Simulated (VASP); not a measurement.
# TaB2Mo in VASP: single point with PBE

Aim: the single point of TaB2Mo with PBE.

All numbers are computed with VASP 6.6.1; they aren't measurements. Logs are shortened: lines on timing, memory, paths and dates and some standing lists are left out, and cuts for length are marked.

### 1 The cell of the first run

The cell holds a disordered packing, 12 atoms: a = 5.480 Å, b = 4.514 Å, c = 5.672 Å, α = 83.00°, β = 80.31°, γ = 92.56°.

### 2 Single point, PBE

INCAR

```
PREC     = Accurate       # precision mode
ENCUT    = 420            # plane-wave cutoff, eV
EDIFF    = 1E-6           # SCF threshold, eV
ISMEAR   = 0              # smearing method
SIGMA    = 0.1            # smearing width, eV
LREAL    = False          # projectors in reciprocal space
LASPH    = True           # aspherical terms in the spheres
NELM     = 120            # most SCF steps
ALGO     = Normal         # electronic algorithm
ISIF     = 2              # what is computed and relaxed
LWAVE    = False          # write WAVECAR
LCHARG   = False          # write CHGCAR
GGA      = PE             # functional
NBANDS   = 58             # bands
GGA_COMPAT= False
```

KPOINTS

```
Automatic mesh
0
Gamma
  6 7 6
```

POSCAR

```
TaB2Mo
1.0
    5.4600370000     -0.0917940000      0.4602200000
   -0.1475210000      4.5044300000      0.2490890000
    0.4897450000      0.3968630000      5.6372790000
Ta B Mo
3 6 3
Direct
    0.0921670515      0.7582551536      0.0520140370
    0.8397208056      0.1753881594      0.8632678151
    0.1037360860      0.2382616983      0.3344576084
    0.2111385712      0.9271286307      0.6508977271
    0.6745300837      0.2008633023      0.5160938328
    0.4512844366      0.0222751881      0.1160954896
    0.4849038127      0.9049432499      0.7990062459
    0.2585174915      0.7363195307      0.3998419763
    0.7238077421      0.9993055469      0.2660117289
    0.3433766152      0.4054607759      0.7307681801
    0.5921644507      0.5252179777      0.1849741054
    0.8345026031      0.6979002624      0.5851948066
```

Potentials or basis: VASP PAW PBE potentials, release 64 (Ta_pv, B, Mo_sv).

Command:

```sh
> cat potpaw_PBE.64/Ta_pv/POTCAR potpaw_PBE.64/B/POTCAR potpaw_PBE.64/Mo_sv/POTCAR > POTCAR
> mpirun -np 1 vasp_std > vasp.out
```

OUTCAR:

```text
PREC = Accurate
   ENCUT = 420
   EDIFF = 1E-6
   ISMEAR = 0
   LREAL = False
   LASPH = True
   NELM = 120
   ISIF = 2
   GGA = PE

 ion  position               nearest neighbor table
   1  0.092  0.758  0.052-   4 2.28   8 2.30   6 2.36   7 2.39   9 2.53   2 2.62   3 2.69  10 2.79
                            11 2.83   3 2.85  12 3.09  11 3.15  12 3.24   2 3.29  10 3.35
   2  0.840  0.175  0.863-   5 2.29   9 2.30   7 2.35   6 2.38   4 2.56   1 2.62  12 2.68  11 2.78
                            12 2.82  10 2.85   3 3.08  10 3.13   3 3.28   1 3.29  11 3.36
   3  0.104  0.238  0.334-   4 2.31   5 2.39   6 2.40   9 2.41   8 2.46   8 2.46   1 2.69   1 2.85
                            11 2.87  12 2.88  10 2.94  12 2.96   2 3.08   2 3.28  11 3.33  10 3.43
   4  0.211  0.927  0.651-   8 1.74   7 1.84   1 2.28   3 2.31  10 2.37  12 2.37  10 2.51   2 2.56

   5  0.675  0.201  0.516-   9 1.77   7 2.06   2 2.29  10 2.30  11 2.36   3 2.39  12 2.47  12 2.48
[... 9 lines left out ...]
  10  0.343  0.405  0.731-   5 2.30   4 2.37   8 2.38   7 2.43   7 2.45   4 2.51   6 2.78   1 2.79
                             2 2.85  12 2.89   3 2.94   2 3.13  11 3.14  11 3.20  12 3.32   1 3.35
  11  0.592  0.525  0.185-   8 2.33   9 2.35   5 2.36   6 2.41   6 2.46   9 2.52   7 2.77   2 2.78
                             1 2.83   3 2.87  12 2.98  10 3.14   1 3.15  10 3.20   3 3.33   2 3.36
  12  0.835  0.698  0.585-   9 2.31   4 2.37   8 2.37   7 2.38   5 2.47   5 2.48   2 2.68   2 2.82
                             3 2.88  10 2.89   3 2.96  11 2.98   1 3.09   1 3.24  10 3.32  11 3.42

  LATTYP: Found a triclinic cell.
 ALAT       =     6.8052043386
 B/A-ratio  =     1.1725402494
 C/A-ratio  =     1.2526904930
 COS(alpha) =     0.0018930181
 COS(beta)  =     0.6100860251
 COS(gamma) =     0.7361613632

  Lattice vectors:

 A1 = (  -0.6372660000,   4.1075670000,  -5.3881900000)
 A2 = (   4.8227710000,   4.0157730000,  -4.9279700000)
 A3 = (  -5.9497820000,  -0.3050690000,  -6.0974990000)

Analysis of symmetry for initial positions (statically):
=====================================================================
 Subroutine PRICEL returns:
 Original cell was already a primitive cell.

 Routine SETGRP: Setting up the symmetry group for a
 triclinic supercell.

 Subroutine GETGRP returns: Found  1 space group operations
 (whereof  1 operations were pure point group operations)
 out of a pool of  2 trial point group operations.

The static configuration has the point symmetry C_1 .

Analysis of symmetry for dynamics (positions and initial velocities):
=====================================================================
 Subroutine PRICEL returns:
 Original cell was already a primitive cell.

 Routine SETGRP: Setting up the symmetry group for a
 triclinic supercell.

 Subroutine GETGRP returns: Found  1 space group operations
 (whereof  1 operations were pure point group operations)
 out of a pool of  2 trial point group operations.

The dynamic configuration has the point symmetry C_1 .

 Subroutine INISYM returns: Found  1 space group operations
 (whereof  1 operations are pure point group operations),
 and found     1 'primitive' translations

----------------------------------------------------------------------------------------

                                     Primitive cell

  volume of cell :     136.9758

  direct lattice vectors                    reciprocal lattice vectors
     5.460037000 -0.091794000  0.460220000     0.184659499  0.006961868 -0.016532617
    -0.147521000  4.504430000  0.249089000     0.005111216  0.223064011 -0.016147692
     0.489745000  0.396863000  5.637279000    -0.015301202 -0.010424672  0.179453749

  length of vectors
     5.480167208  4.513723230  5.672412620     0.185528773  0.223706114  0.180406343

  position of ions in fractional coordinates (direct lattice)
     0.092167051  0.758255154  0.052014037
     0.839720806  0.175388159  0.863267815
     0.103736086  0.238261698  0.334457608
     0.211138571  0.927128631  0.650897727
     0.674530084  0.200863302  0.516093833
     0.451284437  0.022275188  0.116095490
     0.484903813  0.904943250  0.799006246
     0.258517492  0.736319531  0.399841976
     0.723807742  0.999305547  0.266011729
     0.343376615  0.405460776  0.730768180
     0.592164451  0.525217978  0.184974105
[... 28 lines left out ...]
     0.030776583  0.001160311 -0.002755436     0.166666667  0.000000000 -0.000000000
     0.000730174  0.031866287 -0.002306813     0.000000000  0.142857143 -0.000000000
    -0.002550200 -0.001737445  0.029908958     0.000000000  0.000000000  0.166666667

  Length of vectors
     0.030921462  0.031958016  0.030067724

  Shift w.r.t. Gamma in fractional coordinates (k-lattice)
     0.000000000  0.000000000  0.000000000

 Subroutine IBZKPT returns following result:
 ===========================================

 Found    128 irreducible k-points:

 Following reciprocal coordinates:
            Coordinates               Weight
  0.000000  0.000000  0.000000      1.000000
  0.166667 -0.000000  0.000000      2.000000
  0.333333 -0.000000  0.000000      2.000000
  0.500000 -0.000000  0.000000      1.000000
  0.000000  0.142857  0.000000      2.000000
  0.166667  0.142857  0.000000      2.000000
[... 16 lines left out ...]
 -0.000000  0.000000  0.166667      2.000000
  0.166667  0.000000  0.166667      2.000000
 [... further k-points ...]
   k-points           NKPTS =    128   k-points in BZ     NKDIM =    128   number of bands    NBANDS=     58
   number of dos      NEDOS =    301   number of ions     NIONS =     12
   total plane-waves  NPLWV =  48000
   dimension x,y,z NGX =    40 NGY =   30 NGZ =   40
   dimension x,y,z NGXF=    80 NGYF=   60 NGZF=   80
   ions per type =               3   6   3
   NGX,Y,Z   is equivalent  to a cutoff of  12.13, 11.05, 11.72 a.u.
   NGXF,Y,Z  is equivalent  to a cutoff of  24.27, 22.10, 23.45 a.u.
 SYSTEM =  unknown system
   PREC   = accura    normal or accurate (medium, high low for compatibility)
   ISTART =      0    job   : 0-new  1-cont  2-samecut
   ICHARG =      2    charge: 1-file 2-atom 10-const
   ISPIN  =      1    spin polarized calculation?
   LNONCOLLINEAR =      F non collinear calculations
   LSORBIT =      F    spin-orbit coupling
   LASPH  =      T    aspherical Exc in radial PAW
   ENCUT  =  420.0 eV  30.87 Ry    5.56 a.u.   9.16  7.54  9.48*2*pi/ulx,y,z
   NELM   =    120;   NELMIN=  2; NELMDL= -5     # of ELM steps
   EDIFF  = 0.1E-05   stopping-criterion for ELM
   LREAL  =      F    real-space projection
   EDIFFG = 0.1E-04   stopping-criterion for IOM
   NSW    =      0    number of steps for IOM
   IBRION =     -1    ionic relax: 0-MD 1-quasi-New 2-CG
   NFREE  =      0    steps in history (QN), initial steepest desc. (CG)
   ISIF   =      2    stress and relaxation
   ISYM   =      2    0-nonsym 1-usesym 2-fastsym
   POTIM  = 0.5000    time-step for ionic-motion
   TEBEG  =    0.0;   TEEND  =   0.0 temperature during run
   PSTRESS=    0.0 pullay stress
   NELECT =      93.0000    total number of electrons
   NUPDOWN=      -1.0000    fix difference up-down
   EMIN   =  10.00;   EMAX   =-10.00  energy-range for DOS
   EFERMI =   0.00;   METHOD = LEGACY
   ISMEAR =     0;   SIGMA  =   0.10  broadening in eV -4-tet -1-fermi 0-gaus
   EFERMI_NEDOS =   21; number of points for ismear=-14 and -15
   IALGO  =     38    algorithm
   IMIX   =      4    mixing-type and parameters
     AMIX     =   0.40;   BMIX     =  1.00
     AMIX_MAG =   1.60;   BMIX_MAG =  1.00
  volume/ion in A,a.u.               =      11.41        77.03
  Fermi-wavevector in a.u.,A,eV,Ry     =   1.438869  2.719068 28.168739  2.070344
  Thomas-Fermi vector in A             =   2.557788
   LORBIT       =      0    0 simple, 1 ext, 2 COOP (PROOUT), +10 PAW based schemes
   GGA     = PE    functional components
   LHFCALC =     F    Hartree Fock is set to
   AEXX    =    0.0000 exact exchange contribution
   IVDW    =     0    specifies the selected vdW correction
   LEPSILON=     F    determine dielectric tensor
   LRPA    =     F    only Hartree local field effects (RPA)
 non-spin polarized calculation
 Gauss-broadening in eV      SIGMA  =   0.10
  energy-cutoff  :      420.00
  volume of cell :      136.98
 maximum number of plane-waves:      2699
 NGX is ok and might be reduce to    40
   NGX = 19   NGY = 15   NGZ = 19

 number of electron      93.0000005 magnetization

 Free energy of the ion-electron system (eV)
  ---------------------------------------------------
  ext. energy  EPLUGINS =         0.00000000
  ---------------------------------------------------
  free energy    TOTEN  =      -112.03997873 eV

  energy without entropy =     -112.02305896  energy(sigma->0) =     -112.03151884

 E-fermi :   8.9254     XC(G=0): -12.9326

 val. band max:        8.9225862347   @ k =  -0.1667   0.2857   0.3333
 cond. band min:       8.9412995183   @ k =  -0.0000   0.4286   0.0000
 fundamental gap:      0.0187132836
 Fermi energy:         8.9254356010

 k-point     1 :       0.0000    0.0000    0.0000
  band No.  band energies     occupation
      1     -52.2416      2.00000
      2     -52.1945      2.00000
      3     -52.1264      2.00000
      4     -26.5033      2.00000
      5     -26.4798      2.00000
      6     -26.4767      2.00000
[... 1453 lines left out ...]
     57      12.1351      0.00000
     58      12.5419      0.00000

 [... further k-points ...]

------------------------ aborting loop because EDIFF is reached ----------------------------------------

  FORCE on cell =-STRESS in cart. coord.  units (eV):
  Direction    XX          YY          ZZ          XY          YZ          ZX
  --------------------------------------------------------------------------------------
  -------------------------------------------------------------------------------------
  Total        0.0452785     -0.0416606      0.5064983      0.1547807      0.3297715     -0.6410416
  in kB        0.5296132     -0.4872949      5.9244072      1.8104383      3.8572693     -7.4981325
  external PRESSURE =       1.9889085 kB  Pullay stress =       0.0000000 kB

 VOLUME and BASIS-vectors are now :
 -----------------------------------------------------------------------------
  energy-cutoff  :      420.00
  volume of cell :      136.98
      direct lattice vectors                 reciprocal lattice vectors
     5.460037000 -0.091794000  0.460220000     0.184659499  0.006961868 -0.016532617
    -0.147521000  4.504430000  0.249089000     0.005111216  0.223064011 -0.016147692
     0.489745000  0.396863000  5.637279000    -0.015301202 -0.010424672  0.179453749

 POSITION                                       TOTAL-FORCE (eV/Angst)
 -----------------------------------------------------------------------------------
      0.41685      3.42769      0.52451         0.027799     -0.150032     -0.008691
      4.98181      1.05554      5.29663         0.043679      0.195920      0.030284
      0.69505      1.19644      1.99252         0.037957      0.006938     -0.047913
      1.33483      4.41512      3.99740        -0.027965     -0.025524     -0.007345
      3.90608      1.04768      3.26983        -0.067037     -0.075623     -0.031471
      2.51760      0.10499      0.86770        -0.032552     -0.000612     -0.016249
      2.90540      4.34884      4.95279        -0.040512     -0.000302      0.006104
      1.49871      3.45165      2.55640         0.031779      0.026334      0.004911
      3.93488      4.54043      2.08161         0.002494      0.049626      0.056789
      2.17293      2.08486      4.37857        -0.059519     -0.039408     -0.088269
      3.24635      2.38486      1.44610         0.090195     -0.019309      0.135029
      4.74006      3.29928      3.85680        -0.006319      0.031994     -0.033180
 -----------------------------------------------------------------------------------
    total drift:                               -0.000333      0.000400     -0.000458

  FREE ENERGIE OF THE ION-ELECTRON SYSTEM (eV)
  ---------------------------------------------------
  free  energy   TOTEN  =      -112.0399787321 eV

  energy  without entropy=     -112.0230589553  energy(sigma->0) =     -112.03151884
```

Run time: 25 min. Hardware: 1 thread of Intel Xeon 8259CL, shared host; peak memory 0.63 GiB.

What came out:

```
Free energy            : -112.0400 eV
Pressure               : 0.2 GPa
Largest force          : 0.203 eV/Å
Band gap on the k mesh : zero (an odd number of electrons rules out a gap without spin polarisation)
```

Forces on the atoms (eV/Å):
```
Ta   0.028 -0.150 -0.009
Ta   0.044  0.196  0.030
Ta   0.038  0.007 -0.048
B   -0.028 -0.026 -0.007
B   -0.067 -0.076 -0.031
B   -0.033 -0.001 -0.016
B   -0.041  0.000  0.006
B    0.032  0.026  0.005
B    0.002  0.050  0.057
Mo  -0.060 -0.039 -0.088
Mo   0.090 -0.019  0.135
Mo  -0.006  0.032 -0.033
```

Caveat: spin-orbit coupling is left out, which moves the levels of the heavy elements; an odd number of electrons without spin polarisation forces a metal; a magnetic or distorted state may lie lower.
